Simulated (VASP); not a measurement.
Method: PBEsol GGA, VASP's PBE PAW potentials (set 64) (plane waves; VASP).

Input for VASP

**INCAR**
```
! general
SYSTEM  =  Si2N2O
PREC    =  Accurate
ENCUT   =  520
LREAL   =  .False.
LASPH   =  .True.

! electronic loop
EDIFF   =  1E-6
NELM    =  100
ALGO    =  Normal

! smearing
ISMEAR  =  0
SIGMA   =  0.05

! functional
GGA     =  PS

! ions
IBRION  =  2
NSW     =  60
ISIF    =  3
EDIFFG  =  -0.02

! output
LWAVE   =  .False.
LCHARG  =  .False.
```

**POSCAR**
```
Si2N2O
1
    4.4652968689    -2.7626708141     0.0000000000
    4.4652968689     2.7626708141     0.0000000000
    0.0000000000     0.0000000000     4.8747152894
Si N O
4 4 2
Direct
  0.3274723783   0.0267166834   0.7291667641
  0.6725276217   0.9732833166   0.2291667641
  0.9732833166   0.6725276217   0.7291667641
  0.0267166834   0.3274723783   0.2291667641
  0.3429261284   0.0956257575   0.3848185051
  0.6570738716   0.9043742425   0.8848185051
  0.9043742425   0.6570738716   0.3848185051
  0.0956257575   0.3429261284   0.8848185051
  0.2091670580   0.7908329420   0.7792994615
  0.7908329420   0.2091670580   0.2792994615
```

**KPOINTS**
```
Automatic mesh
0
Gamma
4 4 4
0 0 0
```

POTCAR, in this order: Si N O (PBE.64 set). Program: vasp_std.

Q: Predict the energy per atom (σ→0), volume per atom, band gap (on the k-mesh).

A: 
```yaml
energy per atom (σ→0): -8.510 eV/atom
band gap (on the k-mesh): 4.92 eV
volume_per_atom: 12.02 Å³/atom
```

File OSZICAR:
```
...
   3 F= -.85097716E+02 E0= -.85097716E+02  d E =-.112600E-03
       N       E                     dE             d eps       ncg     rms          rms(c)
DAV:   1    -0.850978442188E+02   -0.12764E-03   -0.36581E-02  1302   0.125E+00    0.591E-02
DAV:   2    -0.850978457823E+02   -0.15635E-05   -0.74666E-04  1512   0.170E-01    0.322E-02
DAV:   3    -0.850978206214E+02    0.25161E-04   -0.92874E-05  1496   0.727E-02    0.141E-02
DAV:   4    -0.850978175570E+02    0.30645E-05   -0.15009E-05  1488   0.285E-02    0.598E-03
DAV:   5    -0.850978168734E+02    0.68354E-06   -0.48271E-06  1426   0.134E-02
   4 F= -.85097817E+02 E0= -.85097817E+02  d E =-.100891E-03
```

The structure comes from a computed database's Si2N2O entry (Cmc2_1). This run relaxes it. Symmetry was kept, so distortions that lower it aren't found. The start is the result of an earlier pass.
